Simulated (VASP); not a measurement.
# SnTePbS3 in VASP: further runs

Runs on SnTePbS3. Level: PBE+D3(BJ). Tasks: single point.

Everything below comes from runs of VASP 6.6.1. Logs are shortened: lines on timing, memory, paths and dates and some standing lists are left out, and cuts for length are marked.

## (1) The cell of the first run

The cell holds a slab with vacuum, 6 atoms: a = 3.707 Å, b = 3.707 Å, c = 27.783 Å, α = 90.00°, β = 90.00°, γ = 120.00°.

## (2) Single point, PBE+D3(BJ)

Input file INCAR:

```
PREC = Accurate
ENCUT = 520
EDIFF = 1E-7
ISMEAR = -1
SIGMA = 0.02585
LREAL = False
LASPH = True
NELM = 80
ALGO = Normal
ISIF = 2
LWAVE = False
LCHARG = True
LDIPOL = True
IDIPOL = 3
DIPOL = 0.5 0.5 0.514
GGA = PE
IVDW = 12
LELF = True
LVHAR = True
LVACPOTAV = True
NBANDS = 35
EFIELD = -0.1
```

Input file KPOINTS:

```
regular mesh
0
Gamma
  12 12 1
```

Input file POSCAR:

```
SnTePbS3
1.0
    3.7073218664      0.0000000000      0.0000000000
   -1.8536609332      3.2106349163      0.0000000000
    0.0000000000      0.0000000000     27.7825430844
Te Pb S Sn
1 1 3 1
Direct
    0.6666666667      0.3333333333      0.3237587541
    0.0000000000      0.0000000000      0.4163972002
    0.3333333333      0.6666666667      0.4730116586
    0.6666666667      0.3333333333      0.5702034520
    0.3333333333      0.6666666667      0.6760201699
    0.0000000000      0.0000000000      0.6231643874
```

Potentials or basis: VASP PAW PBE potentials, release 64 (Te, Pb_d, S, Sn_d).

Started as:

```
cat potpaw_PBE.64/Te/POTCAR potpaw_PBE.64/Pb_d/POTCAR potpaw_PBE.64/S/POTCAR potpaw_PBE.64/Sn_d/POTCAR > POTCAR
mpirun -np 1 vasp_std > vasp.out
```

OUTCAR:

```text
PREC = Accurate
   ENCUT = 520
   EDIFF = 1E-7
   ISMEAR = -1
   LREAL = False
   LASPH = True
   NELM = 80
   ISIF = 2
   GGA = PE
   IVDW = 12
 IVDW          = 12

 ion  position               nearest neighbor table
   1  0.667  0.333  0.324-   2 3.35   2 3.35   2 3.35
   2  0.000  0.000  0.416-   3 2.66   3 2.66   3 2.66   1 3.35   1 3.35   1 3.35
   3  0.333  0.667  0.473-   2 2.66   2 2.66   2 2.66
   4  0.667  0.333  0.570-   6 2.60   6 2.60   6 2.60
   5  0.333  0.667  0.676-   6 2.60   6 2.60   6 2.60
   6  0.000  0.000  0.623-   5 2.60   5 2.60   5 2.60   4 2.60   4 2.60   4 2.60

  LATTYP: Found a hexagonal cell.
 ALAT       =     3.7073218664
 C/A-ratio  =     7.4939657482

  Lattice vectors:

 A1 = (   3.7073218664,   0.0000000000,   0.0000000000)
 A2 = (  -1.8536609332,   3.2106349163,   0.0000000000)
 A3 = (   0.0000000000,   0.0000000000,  27.7825430844)

Analysis of symmetry for initial positions (statically):
=====================================================================
 Subroutine PRICEL returns:
 Original cell was already a primitive cell.

 Routine SETGRP: Setting up the symmetry group for a
 hexagonal supercell.

 Subroutine GETGRP returns: Found  6 space group operations
 (whereof  6 operations were pure point group operations)
 out of a pool of 24 trial point group operations.

The static configuration has the point symmetry C_3v.

Analysis of symmetry for dynamics (positions and initial velocities):
=====================================================================
 An external electric field (EFIELD) may reduce the allowed symmetry operations
 Subroutine PRICEL returns:
 Original cell was already a primitive cell.

 Routine SETGRP: Setting up the symmetry group for a
 hexagonal supercell.

 Subroutine GETGRP returns: Found  6 space group operations
 (whereof  6 operations were pure point group operations)
 out of a pool of 24 trial point group operations.

The dynamic configuration has the point symmetry C_3v.

 Subroutine INISYM returns: Found  6 space group operations
 (whereof  6 operations are pure point group operations),
 and found     1 'primitive' translations

----------------------------------------------------------------------------------------

                                     Primitive cell

  volume of cell :     330.6916

  direct lattice vectors                    reciprocal lattice vectors
     3.707321866  0.000000000  0.000000000     0.269736493  0.155732437  0.000000000
    -1.853660933  3.210634916  0.000000000     0.000000000  0.311464874  0.000000000
     0.000000000  0.000000000 27.782543084     0.000000000  0.000000000  0.035993825

  length of vectors
     3.707321866  3.707321866 27.782543084     0.311464874  0.311464874  0.035993825

  position of ions in fractional coordinates (direct lattice)
     0.666666667  0.333333333  0.323758754
     0.000000000  0.000000000  0.416397200
     0.333333333  0.666666667  0.473011659
     0.666666667  0.333333333  0.570203452
     0.333333333  0.666666667  0.676020170
     0.000000000  0.000000000  0.623164387

  ion indices of the primitive-cell ions
   primitive index   ion index
                 1           1
                 2           2
                 3           3
                 4           4
                 5           5
                 6           6

----------------------------------------------------------------------------------------

 KPOINTS: regular mesh

Automatic generation of k-mesh.
 Grid dimensions read from file:
 generate k-points for:   12   12    1

 Generating k-lattice:

  Cartesian coordinates                     Fractional coordinates (reciprocal lattice)
     0.022478041  0.012977703  0.000000000     0.083333333 -0.000000000  0.000000000
     0.000000000  0.025955406  0.000000000     0.000000000  0.083333333  0.000000000
     0.000000000  0.000000000  0.035993825     0.000000000  0.000000000  1.000000000

  Length of vectors
     0.025955406  0.025955406  0.035993825

  Shift w.r.t. Gamma in fractional coordinates (k-lattice)
     0.000000000  0.000000000  0.000000000

 Subroutine IBZKPT returns following result:
 ===========================================

 Found     19 irreducible k-points:

 Following reciprocal coordinates:
            Coordinates               Weight
  0.000000  0.000000  0.000000      1.000000
  0.083333  0.000000  0.000000      6.000000
  0.166667  0.000000  0.000000      6.000000
  0.250000  0.000000  0.000000      6.000000
  0.333333  0.000000  0.000000      6.000000
  0.416667  0.000000  0.000000      6.000000
[... 11 lines left out ...]
  0.333333  0.250000  0.000000     12.000000
  0.333333  0.333333  0.000000      2.000000
   k-points           NKPTS =     19   k-points in BZ     NKDIM =     19   number of bands    NBANDS=     35
   number of dos      NEDOS =    301   number of ions     NIONS =      6
   total plane-waves  NPLWV = 164640
   dimension x,y,z NGX =    28 NGY =   28 NGZ =  210
   dimension x,y,z NGXF=    56 NGYF=   56 NGZF=  420
   ions per type =               1   1   3   1
   NGX,Y,Z   is equivalent  to a cutoff of  12.56, 12.56, 12.57 a.u.
   NGXF,Y,Z  is equivalent  to a cutoff of  25.11, 25.11, 25.13 a.u.
 SYSTEM =  unknown system
   PREC   = accura    normal or accurate (medium, high low for compatibility)
   ISTART =      0    job   : 0-new  1-cont  2-samecut
   ICHARG =      2    charge: 1-file 2-atom 10-const
   ISPIN  =      1    spin polarized calculation?
   LNONCOLLINEAR =      F non collinear calculations
   LSORBIT =      F    spin-orbit coupling
   LASPH  =      T    aspherical Exc in radial PAW
   ENCUT  =  520.0 eV  38.22 Ry    6.18 a.u.   6.89  6.89 51.66*2*pi/ulx,y,z
   NELM   =     80;   NELMIN=  2; NELMDL= -5     # of ELM steps
   EDIFF  = 0.1E-06   stopping-criterion for ELM
   LREAL  =      F    real-space projection
   EDIFFG = 0.1E-05   stopping-criterion for IOM
   NSW    =      0    number of steps for IOM
   IBRION =     -1    ionic relax: 0-MD 1-quasi-New 2-CG
   NFREE  =      0    steps in history (QN), initial steepest desc. (CG)
   ISIF   =      2    stress and relaxation
   ISYM   =      2    0-nonsym 1-usesym 2-fastsym
   POTIM  = 0.5000    time-step for ionic-motion
   TEBEG  =    0.0;   TEEND  =   0.0 temperature during run
   PSTRESS=    0.0 pullay stress
   NELECT =      52.0000    total number of electrons
   NUPDOWN=      -1.0000    fix difference up-down
   EMIN   =  10.00;   EMAX   =-10.00  energy-range for DOS
   EFERMI =   0.00;   METHOD = LEGACY
   ISMEAR =    -1;   SIGMA  =   0.03  broadening in eV -4-tet -1-fermi 0-gaus
   EFERMI_NEDOS =   21; number of points for ismear=-14 and -15
   IALGO  =     38    algorithm
   IMIX   =      4    mixing-type and parameters
     AMIX     =   0.40;   BMIX     =  1.00
     AMIX_MAG =   1.60;   BMIX_MAG =  1.00
  volume/ion in A,a.u.               =      55.12       371.94
  Fermi-wavevector in a.u.,A,eV,Ry     =   0.883625  1.669810 10.623346  0.780794
  Thomas-Fermi vector in A             =   2.004417
   LORBIT       =      0    0 simple, 1 ext, 2 COOP (PROOUT), +10 PAW based schemes
   GGA     = PE    functional components
   LHFCALC =     F    Hartree Fock is set to
   AEXX    =    0.0000 exact exchange contribution
   IVDW    =    12    specifies the selected vdW correction
   LEPSILON=     F    determine dielectric tensor
   LRPA    =     F    only Hartree local field effects (RPA)
 non-spin polarized calculation
  energy-cutoff  :      520.00
  volume of cell :      330.69
 maximum number of plane-waves:      8970
 NGX is ok and might be reduce to    28
   NGX = 13   NGY = 13   NGZ =103

 dipolmoment           0.000000      0.000000      0.123812 electrons x Angstroem

 number of electron      52.0000000 magnetization

 dipolmoment           0.000000      0.000000     -0.031298 electrons x Angstroem

 Free energy of the ion-electron system (eV)
  ---------------------------------------------------
  ext. energy  EPLUGINS =         0.00000000
  ---------------------------------------------------
  free energy    TOTEN  =       -23.70267081 eV

  energy without entropy =      -23.69682064  energy(sigma->0) =      -23.69974573

 E-fermi :  -0.5480     XC(G=0):  -4.8343

 val. band max:       -0.5746551853   @ k =   0.2500   0.0833   0.0000
 cond. band min:      -0.4155031270   @ k =   0.3333   0.0833   0.0000
 fundamental gap:      0.1591520583
 Fermi energy:        -0.5480453343

 k-point     1 :       0.0000    0.0000    0.0000
  band No.  band energies     occupation
      1     -22.1607      2.00000
      2     -22.1607      2.00000
      3     -22.1286      2.00000
      4     -22.1035      2.00000
      5     -22.1035      2.00000
      6     -17.0610      2.00000
[... 27 lines left out ...]
     34       4.7652      0.00000
     35       4.7652      0.00000

 k-point     2 :       0.0833    0.0000    0.0000
  band No.  band energies     occupation
      1     -22.1645      2.00000
      2     -22.1572      2.00000
      3     -22.1258      2.00000
      4     -22.1057      2.00000
      5     -22.1031      2.00000
      6     -17.0701      2.00000
[... 27 lines left out ...]
     34       4.3912      0.00000
     35       4.8158      0.00000

 k-point     3 :       0.1667    0.0000    0.0000
  band No.  band energies     occupation
      1     -22.1760      2.00000
      2     -22.1488      2.00000
      3     -22.1195      2.00000
      4     -22.1097      2.00000
      5     -22.1010      2.00000
      6     -17.0980      2.00000
[... 27 lines left out ...]
     34       4.5519      0.00000
     35       4.8750      0.00000

 k-point     4 :       0.2500    0.0000    0.0000
  band No.  band energies     occupation
      1     -22.1932      2.00000
      2     -22.1407      2.00000
      3     -22.1221      2.00000
      4     -22.1024      2.00000
      5     -22.0947      2.00000
      6     -17.1403      2.00000
[... 27 lines left out ...]
     34       4.9484      0.00000
     35       4.9885      0.00000

 k-point     5 :       0.3333    0.0000    0.0000
  band No.  band energies     occupation
      1     -22.2111      2.00000
      2     -22.1367      2.00000
      3     -22.1284      2.00000
      4     -22.0906      2.00000
      5     -22.0841      2.00000
      6     -17.1849      2.00000
[... 448 lines left out ...]
 k-point    17 :       0.2500    0.2500    0.0000
  band No.  band energies     occupation
      1     -22.2017      2.00000
      2     -22.1574      2.00000
      3     -22.1150      2.00000
      4     -22.1001      2.00000
      5     -22.0756      2.00000
      6     -17.1797      2.00000
[... 27 lines left out ...]
     34       5.5325      0.00000
     35       6.2358      0.00000

 k-point    18 :       0.3333    0.2500    0.0000
  band No.  band energies     occupation
      1     -22.1988      2.00000
      2     -22.1649      2.00000
      3     -22.1124      2.00000
      4     -22.0926      2.00000
      5     -22.0806      2.00000
      6     -17.1830      2.00000
[... 27 lines left out ...]
     34       5.7672      0.00000
     35       6.2864      0.00000

 k-point    19 :       0.3333    0.3333    0.0000
  band No.  band energies     occupation
      1     -22.1824      2.00000
      2     -22.1822      2.00000
      3     -22.1000      2.00000
      4     -22.1000      2.00000
      5     -22.0847      2.00000
      6     -17.1766      2.00000
[... 27 lines left out ...]
     34       6.0472      0.00000
     35       6.8662      0.00000

------------------------ aborting loop because EDIFF is reached ----------------------------------------

 Edisp (eV)   -1.80558

 E8    (eV) :    -0.8005

  FORCE on cell =-STRESS in cart. coord.  units (eV):
  Direction    XX          YY          ZZ          XY          YZ          ZX
  --------------------------------------------------------------------------------------
  -------------------------------------------------------------------------------------
  Total      -0.15029    -0.15029    -0.07193     0.00000     0.00000    -0.00000
  in kB      -0.72815    -0.72815    -0.34849     0.00000     0.00000    -0.00000
  external pressure =       -0.60 kB  Pullay stress =        0.00 kB

 VOLUME and BASIS-vectors are now :
 -----------------------------------------------------------------------------
  energy-cutoff  :      520.00
  volume of cell :      330.69
      direct lattice vectors                 reciprocal lattice vectors
     3.707321866  0.000000000  0.000000000     0.269736493  0.155732437  0.000000000
    -1.853660933  3.210634916  0.000000000     0.000000000  0.311464874  0.000000000
     0.000000000  0.000000000 27.782543084     0.000000000  0.000000000  0.035993825

 POSITION                                       TOTAL-FORCE (eV/Angst)
 -----------------------------------------------------------------------------------
      1.85366      1.07021      8.99484        -0.000000     -0.000000     -0.000175
      0.00000      0.00000     11.56857        -0.000000     -0.000000      0.006749
     -0.00000      2.14042     13.14147        -0.000000     -0.000000     -0.008316
      1.85366      1.07021     15.84170         0.000000     -0.000000      0.006055
     -0.00000      2.14042     18.78156        -0.000000      0.000000     -0.005147
      0.00000      0.00000     17.31309        -0.000000     -0.000000      0.000834
 -----------------------------------------------------------------------------------
    total drift:                                0.000000      0.000000      0.000346

  FREE ENERGIE OF THE ION-ELECTRON SYSTEM (eV)
  ---------------------------------------------------
  free  energy   TOTEN  =       -25.5082490761 eV

  energy  without entropy=      -25.5023989057  energy(sigma->0) =      -25.50532399

 vacuum level on the upper side and lower side of the slab         5.943         4.144
```

It took 15 min on 1 thread of Intel Xeon Platinum 8488C (Sapphire Rapids), shared host; peak memory 0.56 GiB.

What came out:

* Free energy: -25.5082 eV
* Largest force: 0.008 eV/Å
* Band gap on the k mesh: zero (bands 26 and 27 overlap by 2.33 eV)
* Dispersion energy per atom: -0.301 eV

Forces in eV/Å, atoms in the order of the input:
```
Te   0.000  0.000  0.000
Pb   0.000  0.000  0.007
S    0.000  0.000 -0.008
S    0.000  0.000  0.006
S    0.000  0.000 -0.005
Sn   0.000  0.000  0.001
```

Levels at points of the mesh, in eV from the Fermi level:
```csv
k point,band 24,band 25,band 26,band 27,band 28,band 29
"(0.00, 0.00, 0.00)",-0.76,0.22,1.57,1.57,1.69,2.87
"(0.50, 0.00, 0.00)",-1.26,-1.13,-0.48,0.19,0.76,2.66
```

Caveat: spin-orbit coupling is left out, which moves the levels of the heavy elements.

## (3) Single point, PBE+D3(BJ)

This run uses another cell than the first one.

Input file INCAR:

```
SYSTEM = SnTePbS3
PREC = Accurate ; ENCUT = 520
EDIFF = 1E-7 ; ISMEAR = -1
SIGMA = 0.05 ; LREAL = .False.
LASPH = .True. ; NELM = 100
ALGO = Normal ; ISIF = 2
LWAVE = .False. ; LCHARG = .False.
LDIPOL = .True. ; IDIPOL = 3
DIPOL = 0.5 0.5 0.507 ; GGA = PE
IVDW = 12 ; NBANDS = 35
```

Input file KPOINTS:

```
Automatic mesh
0
Gamma
  12 12 1
  0 0 0
```

Input file POSCAR:

```
SnTePbS3
1.0
    3.7073218664      0.0000000000      0.0000000000
   -1.8536609332      3.2106349163      0.0000000000
    0.0000000000      0.0000000000     46.2478983858
Te Pb S Sn
1 1 3 1
Direct
    0.6666666667      0.3333333333      0.3925430785
    0.0000000000      0.0000000000      0.4480014079
    0.3333333333      0.6666666667      0.4820393563
    0.6666666667      0.3333333333      0.5404971818
    0.3333333333      0.6666666667      0.6040671352
    0.0000000000      0.0000000000      0.5722761972
```

Potentials or basis: VASP PAW PBE potentials, release 64 (Te, Pb_d, S, Sn_d).

Started as:

```
cat potpaw_PBE.64/Te/POTCAR potpaw_PBE.64/Pb_d/POTCAR potpaw_PBE.64/S/POTCAR potpaw_PBE.64/Sn_d/POTCAR > POTCAR
mpirun -np 1 vasp_std > vasp.out
```

It took 27 min on 1 thread of Intel Xeon Platinum 8488C (Sapphire Rapids), shared host; peak memory 0.86 GiB.

Results (log left out):

```yaml
Free_energy: -25.5133 eV
Largest_force: 0.008 eV/Å
Band_gap_on_the_k_mesh: zero (bands 26 and 27 overlap by 2.32 eV)
Dispersion_energy_per_atom: -0.301 eV
```

Forces on the atoms (eV/Å):
```
Te   0.000  0.000  0.000
Pb   0.000  0.000  0.008
S    0.000  0.000 -0.008
S    0.000  0.000  0.003
S    0.000  0.000 -0.005
Sn   0.000  0.000  0.002
```

Levels at points of the mesh, in eV from the Fermi level:
```
           k point  band 22  band 23  band 24  band 25  band 26  band 27  band 28  band 29  band 30  band 31
(0.00, 0.00, 0.00)    -1.13    -0.80    -0.80     0.19     1.54     1.54     1.62     2.80     3.48     4.40
(0.50, 0.00, 0.00)    -2.05    -1.93    -1.32    -1.20    -0.52     0.16     0.69     2.64     3.62     3.91
```

Caveat: spin-orbit coupling is left out, which moves the levels of the heavy elements.

The gap in the log of VASP goes by the Fermi energy; the results here count the filled bands.